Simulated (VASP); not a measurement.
These are vdW-DF-cx, VASP's PBE PAW potentials (set 64) (plane waves; VASP) values and carry that method's errors.

Input for VASP

INCAR:
```
# general
SYSTEM   = MnSb
PREC     = Accurate
ENCUT    = 520
LREAL    = F   # projection in real space or not
LASPH    = T

# electronic loop
EDIFF    = 1E-7   # SCF stop (eV)
NELM     = 100   # most electronic steps
ALGO     = Normal   # blocked Davidson
LMAXMIX  = 4

# smearing
ISMEAR   = 1   # Methfessel-Paxton
SIGMA    = 0.1   # width (eV)

# functional
GGA      = CX
LUSE_VDW = T
AGGAC    = 0.0

# spin
ISPIN    = 2   # spin-polarised
MAGMOM   = 2*2.9 2*-0.1

# ions
IBRION   = 2   # conjugate gradients
NSW      = 30   # most ionic steps
ISIF     = 4
EDIFFG   = -0.01   # ionic stop

# output
LWAVE    = F
LCHARG   = F
LORBIT   = 10
```

**KPOINTS**
```
Automatic mesh
0
Gamma
9 9 6
0 0 0
```

POSCAR:
```
MnSb
1
    2.0196631436    -3.4981592542     0.0000000000
    2.0196631436     3.4981592542     0.0000000000
    0.0000000000     0.0000000000     5.5218287607
Mn Sb
2 2
Direct
  1.0000000000   1.0000000000   0.5000000000
  1.0000000000   1.0000000000   0.0000000000
  0.3333330000   0.6666670000   0.2500000000
  0.6666670000   0.3333330000   0.7500000000
```

POTCAR, in this order: Mn_pv Sb (PBE.64 set). Program: vasp_std.

Output of the run:

**OUTCAR**
```
 ion  position               nearest neighbor table
   1  0.000  0.000  0.500-   3 2.71   4 2.71   4 2.71   3 2.71   4 2.71   3 2.71   2 2.76   2 2.76
  LATTYP: Found a hexagonal cell.
 ALAT       =     4.0393263524
 C/A-ratio  =     1.3670172397
 Subroutine PRICEL returns:
 Original cell was already a primitive cell.
 Subroutine GETGRP returns: Found 24 space group operations
The static configuration has the point symmetry D_3d.
 The point group associated with its full space group is D_6h.
The dynamic configuration has the point symmetry D_3d.
The overall configuration has the point symmetry D_3d.
 Subroutine INISYM returns: Found 24 space group operations
 Subroutine IBZKPT returns following result:
 Found     48 irreducible k-points:

 Following reciprocal coordinates:
            Coordinates               Weight
  0.000000  0.000000  0.000000      1.000000
  0.111111 -0.000000  0.000000      6.000000
  0.222222 -0.000000  0.000000      6.000000
  0.333333  0.000000  0.000000      6.000000
  0.444444 -0.000000  0.000000      6.000000
  0.111111  0.111111  0.000000      6.000000
  0.222222  0.111111  0.000000     12.000000
  0.333333  0.111111  0.000000     12.000000
  0.444444  0.111111  0.000000      6.000000
  0.222222  0.222222  0.000000      6.000000
  0.333333  0.222222  0.000000     12.000000
  0.333333  0.333333  0.000000      2.000000
  0.000000  0.000000  0.166667      2.000000
  0.111111 -0.000000  0.166667     12.000000
  0.222222 -0.000000  0.166667     12.000000
  0.333333  0.000000  0.166667     12.000000
  0.444444 -0.000000  0.166667     12.000000
  0.111111  0.111111  0.166667     12.000000
  0.222222  0.111111  0.166667     24.000000
  0.333333  0.111111  0.166667     24.000000
  0.444444  0.111111  0.166667     12.000000
  0.222222  0.222222  0.166667     12.000000
...
```

### OSZICAR
```
       N       E                     dE             d eps       ncg     rms          rms(c)
DAV:   1     0.320498160776E+03    0.32050E+03   -0.19094E+04  5464   0.144E+03
DAV:   2    -0.185586080812E+01   -0.32235E+03   -0.31190E+03  4954   0.395E+02
DAV:   3    -0.183766483212E+02   -0.16521E+02   -0.16010E+02  5999   0.971E+01
DAV:   4    -0.187291639183E+02   -0.35252E+00   -0.35162E+00  5189   0.138E+01
DAV:   5    -0.187363089297E+02   -0.71450E-02   -0.71424E-02  5723   0.231E+00    0.152E+01
DAV:   6    -0.202536504803E+02   -0.15173E+01   -0.35641E+01  5129   0.590E+01    0.197E+01
DAV:   7    -0.167677215849E+02    0.34859E+01   -0.14653E+01  5006   0.414E+01    0.587E+00
DAV:   8    -0.168357468360E+02   -0.68025E-01   -0.76787E-01  4987   0.471E+00    0.264E+00
DAV:   9    -0.168285026957E+02    0.72441E-02   -0.19054E-01  5108   0.371E+00    0.126E+00
DAV:  10    -0.168345989152E+02   -0.60962E-02   -0.15821E-02  5234   0.910E-01    0.775E-01
DAV:  11    -0.168348948961E+02   -0.29598E-03   -0.19557E-03  5199   0.329E-01    0.442E-01
DAV:  12    -0.168349004185E+02   -0.55224E-05   -0.90920E-04  5591   0.264E-01    0.183E-01
DAV:  13    -0.168349040177E+02   -0.35992E-05   -0.20844E-04  5087   0.121E-01    0.884E-02
DAV:  14    -0.168349118819E+02   -0.78641E-05   -0.19482E-05  5172   0.332E-02    0.372E-02
DAV:  15    -0.168349089823E+02    0.28996E-05   -0.61085E-06  5152   0.235E-02    0.130E-02
DAV:  16    -0.168349088007E+02    0.18158E-06   -0.64021E-07  5240   0.603E-03    0.380E-03
DAV:  17    -0.168349086863E+02    0.11439E-06   -0.87417E-08  2925   0.246E-03    0.132E-03
DAV:  18    -0.168349085791E+02    0.10723E-06   -0.19611E-08  2445   0.969E-04    0.852E-04
DAV:  19    -0.168349087845E+02   -0.20544E-06   -0.60028E-09  2431   0.780E-04    0.335E-04
DAV:  20    -0.168349087496E+02    0.34927E-07   -0.12213E-09  2430   0.354E-04
   1 F= -.16834909E+02 E0= -.16835136E+02  d E =-.168349E+02  mag=     6.1369
       N       E                     dE             d eps       ncg     rms          rms(c)
DAV:   1    -0.168351958971E+02   -0.28711E-03   -0.74658E-03  4909   0.667E-01    0.115E-01
DAV:   2    -0.168350236071E+02    0.17229E-03   -0.36525E-04  5504   0.188E-01    0.654E-02
DAV:   3    -0.168349879697E+02    0.35637E-04   -0.19133E-04  5226   0.154E-01    0.544E-02
DAV:   4    -0.168349636518E+02    0.24318E-04   -0.67146E-05  5362   0.786E-02    0.139E-02
DAV:   5    -0.168349641340E+02   -0.48227E-06   -0.38121E-06  4937   0.140E-02    0.563E-03
DAV:   6    -0.168349637872E+02    0.34680E-06   -0.36052E-07  4336   0.514E-03    0.258E-03
DAV:   7    -0.168349636392E+02    0.14804E-06   -0.84391E-08  2459   0.302E-03    0.107E-03
DAV:   8    -0.168349636234E+02    0.15805E-07   -0.16588E-08  2415   0.128E-03
   2 F= -.16834964E+02 E0= -.16835184E+02  d E =-.548738E-04  mag=     6.1372
```

OUTCAR:
```
------------------------ aborting loop because EDIFF is reached ----------------------------------------
  FORCE on cell =-STRESS in cart. coord.  units (eV):
  Direction    XX          YY          ZZ          XY          YZ          ZX
  --------------------------------------------------------------------------------------
  Total       -0.4055549     -0.4055550     -0.3554334      0.0000000     -0.0000000      0.0000000
  in kB       -8.3277721     -8.3277725     -7.2985623      0.0000000     -0.0000000      0.0000000
  external PRESSURE =      -7.9847023 kB  Pullay stress =       0.0000000 kB
  volume of cell :       78.02
      direct lattice vectors                 reciprocal lattice vectors
     2.018905145 -3.496846361 -0.000000000     0.247658985 -0.142985979 -0.000000000
     2.018905145  3.496846361 -0.000000000     0.247658985  0.142985979 -0.000000000
     0.000000000 -0.000000000  5.525975885     0.000000000 -0.000000000  0.180963511
 POSITION                                       TOTAL-FORCE (eV/Angst)
 -----------------------------------------------------------------------------------
      4.03781     -0.00000      2.76299         0.000000      0.000000     -0.000000
      4.03781     -0.00000     -0.00000         0.000000      0.000000     -0.000000
      2.01891      1.16562      1.38149        -0.000000     -0.000000     -0.000000
      2.01891     -1.16562      4.14448        -0.000000      0.000000      0.000000
 -----------------------------------------------------------------------------------
    total drift:                                0.000000      0.000000     -0.000000
  FREE ENERGIE OF THE ION-ELECTRON SYSTEM (eV)
  ---------------------------------------------------
  free  energy   TOTEN  =       -16.8349636234 eV

  energy  without entropy=      -16.8356259269  energy(sigma->0) =      -16.83518439

 total charge

# of ion       s       p       d       tot
------------------------------------------
    1        0.293   6.249   5.114  11.656
    2        0.293   6.249   5.114  11.656
    3        1.130   1.306   0.055   2.491
    4        1.130   1.306   0.055   2.491
--------------------------------------------------
tot          2.847  15.110  10.337  28.294

 magnetization (x)

# of ion       s       p       d       tot
------------------------------------------
    1        0.029   0.028   3.019   3.075
    2        0.029   0.028   3.019   3.075
    3        0.000  -0.115   0.007  -0.107
    4        0.000  -0.115   0.007  -0.107
--------------------------------------------------
tot          0.058  -0.173   6.052   5.937

 reached required accuracy - stopping structural energy minimisation
```
(Selected blocks of OUTCAR.)

File CONTCAR:
```
MnSb
   1.00000000000000
     2.0189051450891471   -3.4968463614771528   -0.0000000000000000
     2.0189051450891471    3.4968463614771528   -0.0000000000000000
     0.0000000000000000   -0.0000000000000000    5.5259758846337839
  Mn              Sb
     2     2
Direct
     1.0000000000000000    1.0000000000000000    0.5000000000000000
     1.0000000000000000    1.0000000000000000    0.0000000000000000
     0.3333330000000032    0.6666669999999968    0.2500000000000000
     0.6666669999999968    0.3333330000000032    0.7500000000000000
```

The compound is MnSb in the NiAs type structure. This cell is one point of a volume scan, at 1.03 of the reference volume. Symmetry was kept, so distortions that lower it aren't found.
